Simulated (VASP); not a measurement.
# A VASP study of Gd (Gadolinium) (LDA + U): structure first, properties next, part 3 of 12

What structure does Gd (Gadolinium) take at this level, and what are its properties? The start is a cell from a database of measured crystal structures.

VASP 6.6.1, plane waves and PAW; the level of theory is named at each step.

Still holding for the runs below: The k-mesh is coarse for a metal.

So far, moment of the cell, from the last line of the log (μB): step 2 (magnetic start: ferromagnetic) 15.5.

## Step 4: Magnetic start: antiferromagnetic, q = (0, 0, 1/2)

Level of this step: LDA, DFT+U (Gd f 5 eV), spin-polarised from an antiferromagnetic start; plane waves and PAW (Gd) (VASP).

System of this step: Gd (Gadolinium). Symmetry: P6_3/mmc, No. 194, hexagonal system. The conventional cell has a = 3.636 Å, b = 3.636 Å, c = 5.783 Å, α = 90.00°, β = 90.00°, γ = 120.00°. Nearest to Gd lie 12 Gd at 3.57 to 3.64 Å.

Next, a pattern with opposite moments, which needs a doubled cell; q is given in the reciprocal vectors of the primitive cell.

The input, INCAR:

```
SYSTEM = Gd
PREC = Accurate
ENCUT = 450
EDIFF = 1E-06
NELM = 150
ISMEAR = 1
SIGMA = 0.2
LREAL = .FALSE.
ALGO = Normal
GGA = CA
NBANDS = 46
ISPIN = 2
MAGMOM = 7 -7 7 -7
LDAU = .TRUE.
LDAUTYPE = 2
LDAUL = 3
LDAUU = 5
LDAUJ = 0
LDAUPRINT = 1
LASPH = .TRUE.
LMAXMIX = 6
AMIX = 0.2
BMIX = 1E-04
AMIX_MAG = 0.8
BMIX_MAG = 1E-04
LORBIT = 11
LWAVE = .FALSE.
LCHARG = .FALSE.
KPAR = 4
ISIF = 2
```

The input, POSCAR:

```
Gd
1.0
    3.6360000000      0.0000000000      0.0000000000
   -1.8180000000      3.1488683682      0.0000000000
    0.0000000000      0.0000000000     11.5652000000
Gd
4
Direct
    0.3333333333      0.6666666667      0.1250000000
    0.3333333333      0.6666666667      0.6250000000
    0.6666666667      0.3333333333      0.3750000000
    0.6666666667      0.3333333333      0.8750000000
```

The input, KPOINTS:

```
Automatic mesh
0
Gamma
7 7 2
0 0 0
```

PAW data sets: Gd (PBE family, release 64).

Run with:

```
$ mpirun -np 4 vasp_std
```

The log of the run:

```text
[banner, memory and clock lines left out]
running    4 mpi-ranks, on    1 nodes
 distrk:  each k-point on    1 cores,    4 groups
 distr:  one band on    1 cores,    1 groups

 POSCAR found type information on POSCAR Gd
 POSCAR found :  1 types and       4 ions
 [... a notice as in an earlier step ...]

 LDA part: xc-table for (Slater(with rela. corr.)+CA(PZ))
 , standard interpolation
 POSCAR, INCAR and KPOINTS ok, starting setup
 FFT: planning ... GRIDC
 FFT: planning ... GRID_SOFT
 FFT: planning ... GRID
 WAVECAR not read
 entering main loop
       N       E                     dE             d eps       ncg     rms          rms(c)
DAV:   1     0.839075292462E+03    0.83908E+03   -0.18101E+04  3632   0.661E+03
DAV:   2     0.324085631886E+03   -0.51499E+03   -0.45396E+03  4584   0.824E+02
DAV:   3     0.490434933211E+02   -0.27504E+03   -0.26942E+03  5038   0.491E+02
DAV:   4    -0.870932836611E+01   -0.57753E+02   -0.56905E+02  5658   0.218E+02
DAV:   5    -0.199048586458E+02   -0.11196E+02   -0.11049E+02  5858   0.109E+02    0.274E+02
DAV:   6    -0.402799803235E+02   -0.20375E+02   -0.33523E+01  5192   0.126E+02    0.232E+02
DAV:   7    -0.430739433147E+02   -0.27940E+01   -0.25695E+01  5840   0.492E+01    0.119E+02
DAV:   8    -0.438112253575E+02   -0.73728E+00   -0.13809E+01  5760   0.340E+01    0.383E+01
DAV:   9    -0.448186504670E+02   -0.10074E+01   -0.50318E+00  5520   0.246E+01    0.286E+01
DAV:  10    -0.450222353775E+02   -0.20358E+00   -0.23222E+00  5840   0.124E+01    0.364E+01
DAV:  11    -0.451223033693E+02   -0.10007E+00   -0.72201E-01  5624   0.671E+00    0.158E+01
DAV:  12    -0.451571631065E+02   -0.34860E-01   -0.36731E-01  5824   0.612E+00    0.123E+01
DAV:  13    -0.451664420940E+02   -0.92790E-02   -0.11328E-01  5648   0.288E+00    0.137E+01
DAV:  14    -0.451710257294E+02   -0.45836E-02   -0.48397E-02  5808   0.207E+00    0.137E+01
DAV:  15    -0.451733284651E+02   -0.23027E-02   -0.18858E-02  5656   0.108E+00    0.173E+01
DAV:  16    -0.451733086611E+02    0.19804E-04   -0.10859E-02  5792   0.119E+00    0.113E+01
DAV:  17    -0.451731083444E+02    0.20032E-03   -0.54140E-03  5664   0.695E-01    0.350E+00
DAV:  18    -0.451733087541E+02   -0.20041E-03   -0.29064E-03  5752   0.473E-01    0.843E-01
DAV:  19    -0.451734391280E+02   -0.13037E-03   -0.13406E-03  5672   0.319E-01    0.165E+00
DAV:  20    -0.451735137662E+02   -0.74638E-04   -0.80228E-04  5800   0.265E-01    0.162E+00
DAV:  21    -0.451735499282E+02   -0.36162E-04   -0.42836E-04  5680   0.168E-01    0.951E-01
DAV:  22    -0.451735730189E+02   -0.23091E-04   -0.28859E-04  5832   0.153E-01    0.220E-02
DAV:  23    -0.451735884587E+02   -0.15440E-04   -0.15425E-04  5616   0.868E-02    0.339E-02
DAV:  24    -0.451735984765E+02   -0.10018E-04   -0.10039E-04  5400   0.821E-02    0.108E-01
DAV:  25    -0.451736042029E+02   -0.57264E-05   -0.57487E-05  4784   0.523E-02    0.976E-02
DAV:  26    -0.451736080209E+02   -0.38180E-05   -0.38572E-05  4168   0.516E-02    0.592E-02
DAV:  27    -0.451736102977E+02   -0.22768E-05   -0.22933E-05  3288   0.340E-02    0.268E-03
DAV:  28    -0.451736117866E+02   -0.14890E-05   -0.14888E-05  3056   0.332E-02    0.548E-03
DAV:  29    -0.451736127667E+02   -0.98011E-06   -0.98211E-06  2992   0.252E-02
   1 F= -.45173613E+02 E0= -.45167781E+02  d E =-.174939E-01  mag=    -0.0000
```

The job ended after 71 s (4 MPI ranks of Intel Xeon 6975P-C (Granite Rapids), shared host; peak memory 1.2 GiB).

Parts of OUTCAR (step 4):

```text
  LATTYP: Found a hexagonal cell.
 ALAT       =     3.6360000000
 C/A-ratio  =     3.1807480748

 Found     16 irreducible k-points:

   k-points           NKPTS =     16   k-points in BZ     NKDIM =     16   number of bands    NBANDS=     46

   dimension x,y,z NGX =    28 NGY =   28 NGZ =   80
   dimension x,y,z NGXF=    56 NGYF=   56 NGZF=  160

   ENCUT  =  450.0 eV  33.07 Ry    5.75 a.u.   6.29  6.29 20.00*2*pi/ulx,y,z

   NELECT =      72.0000    total number of electrons

atom =   1  type =  1  l = 3

 onsite density matrix

spin component  1

  0.9899 -0.0000  0.0000  0.0000 -0.0000  0.0000  0.0000
 -0.0000  0.9895 -0.0000 -0.0000  0.0001  0.0000  0.0000
  0.0000 -0.0000  0.9892  0.0000 -0.0000  0.0001  0.0000
  0.0000 -0.0000  0.0000  0.9896  0.0000  0.0000 -0.0000
 -0.0000  0.0001 -0.0000  0.0000  0.9892  0.0000  0.0000
  0.0000  0.0000  0.0001  0.0000  0.0000  0.9895  0.0000
  0.0000  0.0000  0.0000 -0.0000  0.0000  0.0000  0.9891

spin component  2

  0.0015  0.0000  0.0000 -0.0003  0.0000 -0.0000 -0.0000
  0.0000  0.0019  0.0000 -0.0000 -0.0002 -0.0000 -0.0000
  0.0000  0.0000  0.0009 -0.0000  0.0000 -0.0002  0.0000
 -0.0003 -0.0000 -0.0000  0.0023 -0.0000  0.0000  0.0000
  0.0000 -0.0002  0.0000 -0.0000  0.0009 -0.0000  0.0000
 -0.0000 -0.0000 -0.0002  0.0000 -0.0000  0.0019 -0.0000
 -0.0000 -0.0000  0.0000  0.0000  0.0000 -0.0000  0.0007

 occupancies and eigenvectors

  o =  0.0007  v =  0.0000  0.0000  0.0000  0.0000  0.0000  0.0000  0.0000 -0.0000  0.0000  0.0000 -0.0000  0.0000  0.0000 -1.0000      0.0000  0.0000  0.0000  0.0000  0.0000  0.0000  0.0000  0.0000  0.0000  0.0000  0.0000  0.0000  0.0000  0.0000
  o =  0.0009  v =  0.0000  0.0000  0.0000  0.0000  0.0000  0.0000  0.0000  0.0000  0.1666 -0.0004  0.0000  0.9860 -0.0001  0.0000      0.0000  0.0000  0.0000  0.0000  0.0000  0.0000  0.0000  0.0000  0.0000  0.0000  0.0000  0.0000  0.0000  0.0000
  o =  0.0009  v =  0.0000  0.0000  0.0000  0.0000  0.0000  0.0000  0.0000 -0.0000  0.0001  0.9860 -0.0000  0.0004  0.1666  0.0000      0.0000  0.0000  0.0000  0.0000  0.0000  0.0000  0.0000  0.0000  0.0000  0.0000  0.0000  0.0000  0.0000  0.0000
  o =  0.0014  v =  0.0000  0.0000  0.0000  0.0000  0.0000  0.0000  0.0000  0.9562  0.0000  0.0000  0.2926  0.0000 -0.0000 -0.0000      0.0000  0.0000  0.0000  0.0000  0.0000  0.0000  0.0000  0.0000  0.0000  0.0000  0.0000  0.0000  0.0000  0.0000
  o =  0.0019  v =  0.0000  0.0000  0.0000  0.0000  0.0000  0.0000  0.0000  0.0000  0.9860 -0.0002 -0.0000 -0.1666  0.0014 -0.0000      0.0000  0.0000  0.0000  0.0000  0.0000  0.0000  0.0000  0.0000  0.0000  0.0000  0.0000  0.0000  0.0000  0.0000
  o =  0.0019  v =  0.0000  0.0000  0.0000  0.0000  0.0000  0.0000  0.0000 -0.0000  0.0014  0.1666  0.0000 -0.0002 -0.9860 -0.0000      0.0000  0.0000  0.0000  0.0000  0.0000  0.0000  0.0000  0.0000  0.0000  0.0000  0.0000  0.0000  0.0000  0.0000
  o =  0.0024  v =  0.0000  0.0000  0.0000  0.0000  0.0000  0.0000  0.0000 -0.2926 -0.0000 -0.0000  0.9562 -0.0000  0.0000  0.0000      0.0000  0.0000  0.0000  0.0000  0.0000  0.0000  0.0000  0.0000  0.0000  0.0000  0.0000  0.0000  0.0000  0.0000
  o =  0.9891  v =  0.0000 -0.0000  0.0000  0.0000  0.0000  0.0000 -1.0000  0.0000  0.0000  0.0000  0.0000  0.0000  0.0000  0.0000      0.0000  0.0000  0.0000  0.0000  0.0000  0.0000  0.0000  0.0000  0.0000  0.0000  0.0000  0.0000  0.0000  0.0000
  o =  0.9892  v =  0.0000 -0.1760  0.0000 -0.0000  0.9844 -0.0000  0.0000  0.0000  0.0000  0.0000  0.0000  0.0000  0.0000  0.0000      0.0000  0.0000  0.0000  0.0000  0.0000  0.0000  0.0000  0.0000  0.0000  0.0000  0.0000  0.0000  0.0000  0.0000
  o =  0.9892  v = -0.0000  0.0000  0.9844  0.0000 -0.0000 -0.1760  0.0000  0.0000  0.0000  0.0000  0.0000  0.0000  0.0000  0.0000      0.0000  0.0000  0.0000  0.0000  0.0000  0.0000  0.0000  0.0000  0.0000  0.0000  0.0000  0.0000  0.0000  0.0000
  o =  0.9895  v = -0.0000 -0.9844 -0.0001  0.0000 -0.1760 -0.0003 -0.0000  0.0000  0.0000  0.0000  0.0000  0.0000  0.0000  0.0000      0.0000  0.0000  0.0000  0.0000  0.0000  0.0000  0.0000  0.0000  0.0000  0.0000  0.0000  0.0000  0.0000  0.0000
  o =  0.9895  v = -0.0000  0.0003 -0.1760  0.0000  0.0001 -0.9844  0.0000  0.0000  0.0000  0.0000  0.0000  0.0000  0.0000  0.0000      0.0000  0.0000  0.0000  0.0000  0.0000  0.0000  0.0000  0.0000  0.0000  0.0000  0.0000  0.0000  0.0000  0.0000
  o =  0.9896  v =  0.1144  0.0000 -0.0000 -0.9934  0.0000 -0.0000 -0.0000  0.0000  0.0000  0.0000  0.0000  0.0000  0.0000  0.0000      0.0000  0.0000  0.0000  0.0000  0.0000  0.0000  0.0000  0.0000  0.0000  0.0000  0.0000  0.0000  0.0000  0.0000
  o =  0.9900  v = -0.9934  0.0000 -0.0000 -0.1144  0.0000 -0.0000 -0.0000  0.0000  0.0000  0.0000  0.0000  0.0000  0.0000  0.0000      0.0000  0.0000  0.0000  0.0000  0.0000  0.0000  0.0000  0.0000  0.0000  0.0000  0.0000  0.0000  0.0000  0.0000

atom =   2  type =  1  l = 3

 onsite density matrix

spin component  1

  0.0015  0.0000  0.0000 -0.0003 -0.0000 -0.0000 -0.0000
  0.0000  0.0019  0.0000 -0.0000 -0.0002 -0.0000 -0.0000
  0.0000  0.0000  0.0009 -0.0000  0.0000 -0.0002  0.0000
 -0.0003 -0.0000 -0.0000  0.0023 -0.0000  0.0000  0.0000
 -0.0000 -0.0002  0.0000 -0.0000  0.0009 -0.0000  0.0000
 -0.0000 -0.0000 -0.0002  0.0000 -0.0000  0.0019 -0.0000
 -0.0000 -0.0000  0.0000  0.0000  0.0000 -0.0000  0.0007

spin component  2

[...]
o =  0.0024  v = -0.2926 -0.0000 -0.0000  0.9562  0.0000  0.0000  0.0000  0.0000  0.0000  0.0000  0.0000  0.0000  0.0000  0.0000      0.0000  0.0000  0.0000  0.0000  0.0000  0.0000  0.0000  0.0000  0.0000  0.0000  0.0000  0.0000  0.0000  0.0000
  o =  0.9891  v =  0.0000  0.0000  0.0000  0.0000  0.0000  0.0000  0.0000  0.0000  0.0000 -0.0000 -0.0000 -0.0000  0.0000  1.0000      0.0000  0.0000  0.0000  0.0000  0.0000  0.0000  0.0000  0.0000  0.0000  0.0000  0.0000  0.0000  0.0000  0.0000
  o =  0.9892  v =  0.0000  0.0000  0.0000  0.0000  0.0000  0.0000  0.0000  0.0000 -0.1760  0.0000  0.0000  0.9844 -0.0000  0.0000      0.0000  0.0000  0.0000  0.0000  0.0000  0.0000  0.0000  0.0000  0.0000  0.0000  0.0000  0.0000  0.0000  0.0000
  o =  0.9892  v =  0.0000  0.0000  0.0000  0.0000  0.0000  0.0000  0.0000 -0.0000  0.0000  0.9844  0.0000 -0.0000 -0.1760  0.0000      0.0000  0.0000  0.0000  0.0000  0.0000  0.0000  0.0000  0.0000  0.0000  0.0000  0.0000  0.0000  0.0000  0.0000
  o =  0.9895  v =  0.0000  0.0000  0.0000  0.0000  0.0000  0.0000  0.0000 -0.0000  0.9844 -0.0000  0.0000  0.1760 -0.0001  0.0000      0.0000  0.0000  0.0000  0.0000  0.0000  0.0000  0.0000  0.0000  0.0000  0.0000  0.0000  0.0000  0.0000  0.0000
  o =  0.9895  v =  0.0000  0.0000  0.0000  0.0000  0.0000  0.0000  0.0000  0.0000  0.0001  0.1760 -0.0000  0.0000  0.9844  0.0000      0.0000  0.0000  0.0000  0.0000  0.0000  0.0000  0.0000  0.0000  0.0000  0.0000  0.0000  0.0000  0.0000  0.0000
  o =  0.9896  v =  0.0000  0.0000  0.0000  0.0000  0.0000  0.0000  0.0000 -0.1144  0.0000  0.0000  0.9934  0.0000  0.0000  0.0000      0.0000  0.0000  0.0000  0.0000  0.0000  0.0000  0.0000  0.0000  0.0000  0.0000  0.0000  0.0000  0.0000  0.0000
  o =  0.9900  v =  0.0000  0.0000  0.0000  0.0000  0.0000  0.0000  0.0000 -0.9934 -0.0000 -0.0000 -0.1144  0.0000 -0.0000 -0.0000      0.0000  0.0000  0.0000  0.0000  0.0000  0.0000  0.0000  0.0000  0.0000  0.0000  0.0000  0.0000  0.0000  0.0000

 E-fermi :   2.7628

 spin component 1
 k-point     1 :       0.0000    0.0000    0.0000
  band No.  band energies     occupation
    ...
     30      -4.6987      1.00000
     31      -1.9987      1.00000
     32      -0.4801      1.00000
     33      -0.3596      1.00000
     34       0.7268      1.00000
     35       3.4026     -0.00003
     36       3.5862     -0.00000
     37       3.9147     -0.00000
     38       3.9147     -0.00000
     39       4.0993     -0.00000
    ...

 k-point     2 :       0.1429   -0.0000    0.0000
  band No.  band energies     occupation
    ...
     30      -4.7125      1.00000
     31      -1.5247      1.00000
     32      -0.0583      1.00000
     33       0.0537      1.00000
     34       1.1557      1.00000
     35       3.0982     -0.01957
     36       3.2093     -0.00352
     37       3.3678     -0.00008
     38       3.6207     -0.00000
     39       3.9484     -0.00000
    ...

 k-point     3 :       0.2857    0.0000    0.0000
  band No.  band energies     occupation
    ...
     32       0.6987      1.00000
     33       0.7995      1.00000
     34       1.6752      1.00000
     35       2.4397      1.02235
     36       2.7431      0.58303
     37       2.8733      0.10258
     38       3.0970     -0.01984
     39       3.7107     -0.00000
     40       3.9346     -0.00000
     41       4.2217     -0.00000
    ...

 k-point     4 :       0.4286   -0.0000    0.0000
  band No.  band energies     occupation
    ...
     33       1.1339      1.00000
     34       1.4104      1.00000
     35       1.8480      1.00000
     36       2.6407      0.92467
     37       2.7272      0.64805
     38       3.1787     -0.00613
     39       4.0548     -0.00000
     40       4.1794     -0.00000
     41       4.2260     -0.00000
     42       4.3495     -0.00000
    ...

  Total       -2.9903748     -2.9903748     -3.2388232     -0.0000000      0.0000000     -0.0000000
  in kB      -36.1830092    -36.1830092    -39.1891905     -0.0000000      0.0000000     -0.0000000
  external PRESSURE =     -37.1850697 kB  Pullay stress =       0.0000000 kB

  energy-cutoff  :      450.00
  volume of cell :      132.41
      direct lattice vectors                 reciprocal lattice vectors
     3.636000000  0.000000000  0.000000000     0.275027503  0.158787203  0.000000000
    -1.818000000  3.148868368  0.000000000     0.000000000  0.317574405  0.000000000
     0.000000000  0.000000000 11.565200000     0.000000000  0.000000000  0.086466295

 POSITION                                       TOTAL-FORCE (eV/Angst)
 -----------------------------------------------------------------------------------
     -0.00000      2.09925      1.44565         0.000000      0.000000     -0.001386
     -0.00000      2.09925      7.22825        -0.000000      0.000000     -0.001386
      1.81800      1.04962      4.33695        -0.000000     -0.000000      0.001386
      1.81800      1.04962     10.11955        -0.000000     -0.000000      0.001386
 -----------------------------------------------------------------------------------
    total drift:                                0.000000     -0.000000     -0.000000

  FREE ENERGIE OF THE ION-ELECTRON SYSTEM (eV)
  ---------------------------------------------------
  free  energy   TOTEN  =       -45.1736127667 eV

  energy  without entropy=      -45.1561188827  energy(sigma->0) =      -45.16778147

 total charge
# of ion       s       p       d       f       tot
--------------------------------------------------
    1        2.074   5.532   0.613   6.931  15.149
    2        2.074   5.532   0.613   6.931  15.149
    3        2.074   5.532   0.613   6.931  15.149
    4        2.074   5.532   0.613   6.931  15.149
--------------------------------------------------
tot          8.294  22.128   2.453  27.723  60.597

 magnetization (x)
# of ion       s       p       d       f       tot
--------------------------------------------------
    1        0.006  -0.042   0.204   6.911   7.079
    2       -0.006   0.042  -0.204  -6.911  -7.079
    3        0.006  -0.042   0.204   6.911   7.079
    4       -0.006   0.042  -0.204  -6.911  -7.079
--------------------------------------------------
tot          0.000   0.000   0.000   0.000   0.000

[... 2 parts as in an earlier step ...]

[... 6 further parts left out ...]
```

At this level the cell is under a tension of 3.7 GPa, so at these settings it is away from equilibrium.

This step gave:

| Item | Value |
| --- | --- |
| SCF cycles | 29 |
| electrons | 72 |
| bands | 46 |
| irreducible k-points | 16 |
| symmetry operations | 12 |
| free energy (TOTEN) | -45.17 eV |
| energy at zero smearing | -45.17 eV |
| Fermi energy | 2.763 eV |
| pressure | -3.719 GPa |

Spin moment in the PAW sphere by atom:

```
atom  spin moment in the PAW sphere (μB)
 Gd1                                7.08
 Gd2                               -7.08
 Gd3                                7.08
 Gd4                               -7.08
```

The energy lies +28.9 meV an atom from the first pattern. The run ends antiferromagnetic with a largest moment of 7.08 μB, and the mesh shows no gap.

[end of part 3 of 12]

[Lines on the potential files, build, host, timing and source positions are cut from VASP's logs without a mark.]

[Logs are printed without paths, hosts, clocks, repeated set-up lines and the standing remarks that a program may print on its own settings, such as how far it seeks lower states.]

[Hosts, paths, dates, database ids (printed as entryN), source tags and the programs' standing remarks are cut or masked in the printed files.]

[A measured line is paired with the nearest computed mode of its activity, which favours agreement.]

[In band tables of VASP the shares of atoms and orbitals are scaled to a sum of 1 inside the atoms' spheres.]
